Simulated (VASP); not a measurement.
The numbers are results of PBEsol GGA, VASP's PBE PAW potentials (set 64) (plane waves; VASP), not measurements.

The input files of a VASP run:

**INCAR**
```
SYSTEM = Li2S
PREC = Accurate
ENCUT = 520
EDIFF = 1E-6
NELM = 100
ALGO = Normal
LREAL = .FALSE.
LASPH = .TRUE.
ISMEAR = 0
SIGMA = 0.05
GGA = PS
LWAVE = .FALSE.
LCHARG = .FALSE.
IBRION = 2
ISIF = 3
NSW = 60
EDIFFG = -0.01
```

### POSCAR
```
Li2S
1
   -0.0000000000     2.8284777697     2.8284777697
    2.8284777697    -0.0000000000     2.8284777697
    2.8284777697     2.8284777697     0.0000000000
Li S
2 1
Direct
  0.2500000000   0.2500000000   0.2500000000
  0.7500000000   0.7500000000   0.7500000000
  0.0000000000   0.0000000000   0.0000000000
```

File KPOINTS:
```
Regular mesh
0
G
7 7 7
0 0 0
```

POTCAR, in this order: Li_sv S (PBE.64 set). Program: vasp_std.

The resulting files:

**OUTCAR**
```
 ion  position               nearest neighbor table
   1  0.250  0.250  0.250-   3 2.45   3 2.45   3 2.45   3 2.45
   2  0.750  0.750  0.750-   3 2.45   3 2.45   3 2.45   3 2.45
   3  0.000  0.000  0.000-   2 2.45   2 2.45   2 2.45   1 2.45   1 2.45   1 2.45   2 2.45   1 2.45
  LATTYP: Found a face centered cubic cell.
 ALAT       =     5.6569555394
 Subroutine PRICEL returns:
 Original cell was already a primitive cell.
 Subroutine GETGRP returns: Found 48 space group operations
The static configuration has the point symmetry O_h .
The dynamic configuration has the point symmetry O_h .
 Subroutine INISYM returns: Found 48 space group operations
 Subroutine IBZKPT returns following result:
 Found     20 irreducible k-points:

 Following reciprocal coordinates:
            Coordinates               Weight
  0.000000  0.000000  0.000000      1.000000
  0.142857  0.000000  0.000000      8.000000
  0.285714  0.000000  0.000000      8.000000
  0.428571  0.000000  0.000000      8.000000
  0.142857  0.142857  0.000000      6.000000
  0.285714  0.142857  0.000000     24.000000
  0.428571  0.142857  0.000000     24.000000
 -0.428571  0.142857  0.000000     24.000000
 -0.285714  0.142857  0.000000     24.000000
 -0.142857  0.142857  0.000000     12.000000
  0.285714  0.285714  0.000000      6.000000
  0.428571  0.285714  0.000000     24.000000
 -0.428571  0.285714  0.000000     24.000000
 -0.285714  0.285714  0.000000     12.000000
  0.428571  0.428571  0.000000      6.000000
 -0.428571  0.428571  0.000000     12.000000
  0.428571  0.285714  0.142857     24.000000
 -0.428571  0.285714  0.142857     48.000000
 -0.428571  0.428571  0.142857     24.000000
 -0.285714  0.428571  0.142857     24.000000
   k-points           NKPTS =     20   k-points in BZ     NKDIM =     20   number of bands    NBANDS=     10
   number of dos      NEDOS =    301   number of ions     NIONS =      3
   total plane-waves  NPLWV =  27000
   dimension x,y,z NGX =    30 NGY =   30 NGZ =   30
   dimension x,y,z NGXF=    60 NGYF=   60 NGZF=   60
   ions per type =               2   1
   PREC   = accura    normal or accurate (medium, high low for compatibility)
   ISTART =      0    job   : 0-new  1-cont  2-samecut
   ICHARG =      2    charge: 1-file 2-atom 10-const
   ISPIN  =      1    spin polarized calculation?
   LNONCOLLINEAR =      F non collinear calculations
   LSORBIT =      F    spin-orbit coupling
   INIWAV =      1    electr: 0-lowe 1-rand  2-diag
   ENCUT  =  520.0 eV  38.22 Ry    6.18 a.u.   7.44  7.44  7.44*2*pi/ulx,y,z
   NELM   =    100;   NELMIN=  2; NELMDL= -5     # of ELM steps
   EDIFF  = 0.1E-05   stopping-criterion for ELM
   LREAL  =      F    real-space projection
   NLSPLINE    = F    spline interpolate recip. space projectors
   LMAXMIX     =    2 max onsite mixed and CHGCAR
   VOSKOWN=      0    Vosko Wilk Nusair interpolation
   EDIFFG = -.1E-01   stopping-criterion for IOM
   NSW    =     60    number of steps for IOM
   NBLOCK =      1;   KBLOCK =     60    inner block; outer block
   IBRION =      2    ionic relax: 0-MD 1-quasi-New 2-CG
   NFREE  =      1    steps in history (QN), initial steepest desc. (CG)
   ISIF   =      3    stress and relaxation
   ISYM   =      2    0-nonsym 1-usesym 2-fastsym
   TEIN   =    0.0    initial temperature
   TEBEG  =    0.0;   TEEND  =   0.0 temperature during run
   SMASS  =  -3.00    Nose mass-parameter (am)
   PSTRESS=    0.0 pullay stress
   NELECT =      12.0000    total number of electrons
   EFERMI =   0.00;   METHOD = LEGACY
   ISMEAR =     0;   SIGMA  =   0.05  broadening in eV -4-tet -1-fermi 0-gaus
   IALGO  =     38    algorithm
   LDIAG  =      T    sub-space diagonalisation (order eigenvalues)
   IMIX   =      4    mixing-type and parameters
     AMIX     =   0.40;   BMIX     =  1.00
...
```

**OSZICAR**
```
       N       E                     dE             d eps       ncg     rms          rms(c)
DAV:   1     0.397759364643E+02    0.39776E+02   -0.58421E+03   400   0.118E+03
DAV:   2    -0.648528145786E+01   -0.46261E+02   -0.43992E+02   490   0.193E+02
DAV:   3    -0.124501971607E+02   -0.59649E+01   -0.59452E+01   724   0.580E+01
DAV:   4    -0.126628327796E+02   -0.21264E+00   -0.21245E+00   556   0.131E+01
DAV:   5    -0.126701071514E+02   -0.72744E-02   -0.72734E-02   634   0.201E+00    0.361E+00
DAV:   6    -0.123945924267E+02    0.27551E+00   -0.58728E-01   430   0.347E+00    0.264E+00
DAV:   7    -0.123714610994E+02    0.23131E-01   -0.16972E-01   542   0.205E+00    0.151E+00
DAV:   8    -0.123757131698E+02   -0.42521E-02   -0.24962E-02   540   0.119E+00    0.471E-01
DAV:   9    -0.123752251895E+02    0.48798E-03   -0.18558E-03   526   0.248E-01    0.201E-01
DAV:  10    -0.123755017254E+02   -0.27654E-03   -0.54639E-04   436   0.164E-01    0.837E-02
DAV:  11    -0.123755011344E+02    0.59107E-06   -0.31337E-05   608   0.485E-02    0.248E-02
DAV:  12    -0.123755026114E+02   -0.14771E-05   -0.48750E-06   456   0.177E-02    0.116E-02
DAV:  13    -0.123755024223E+02    0.18910E-06   -0.43645E-07   316   0.724E-03
   1 F= -.12375502E+02 E0= -.12375502E+02  d E =-.123755E+02
```

File OUTCAR:
```
------------------------ aborting loop because EDIFF is reached ----------------------------------------
  FORCE on cell =-STRESS in cart. coord.  units (eV):
  Direction    XX          YY          ZZ          XY          YZ          ZX
  --------------------------------------------------------------------------------------
  Total       -0.0137007     -0.0137007     -0.0137007      0.0000000      0.0000000     -0.0000000
  in kB       -0.4850247     -0.4850247     -0.4850247      0.0000000      0.0000000     -0.0000000
  external PRESSURE =      -0.4850247 kB  Pullay stress =       0.0000000 kB
  volume of cell :       45.26
      direct lattice vectors                 reciprocal lattice vectors
     0.000000000  2.828477770  2.828477770    -0.176773530  0.176773530  0.176773530
     2.828477770  0.000000000  2.828477770     0.176773530 -0.176773530  0.176773530
     2.828477770  2.828477770  0.000000000     0.176773530  0.176773530 -0.176773530
 POSITION                                       TOTAL-FORCE (eV/Angst)
 -----------------------------------------------------------------------------------
      1.41424      1.41424      1.41424         0.000000     -0.000000     -0.000000
      4.24272      4.24272      4.24272        -0.000000      0.000000      0.000000
      0.00000      0.00000      0.00000         0.000000     -0.000000      0.000000
 -----------------------------------------------------------------------------------
    total drift:                                0.000000     -0.000000      0.000000
  FREE ENERGIE OF THE ION-ELECTRON SYSTEM (eV)
  ---------------------------------------------------
  free  energy   TOTEN  =       -12.3755024223 eV

  energy  without entropy=      -12.3755024223  energy(sigma->0) =      -12.37550242

 reached required accuracy - stopping structural energy minimisation
```
(Selected blocks of OUTCAR.)

The compound is Li2S in the antifluorite structure. It was relaxed first. The start is the result of an earlier pass.
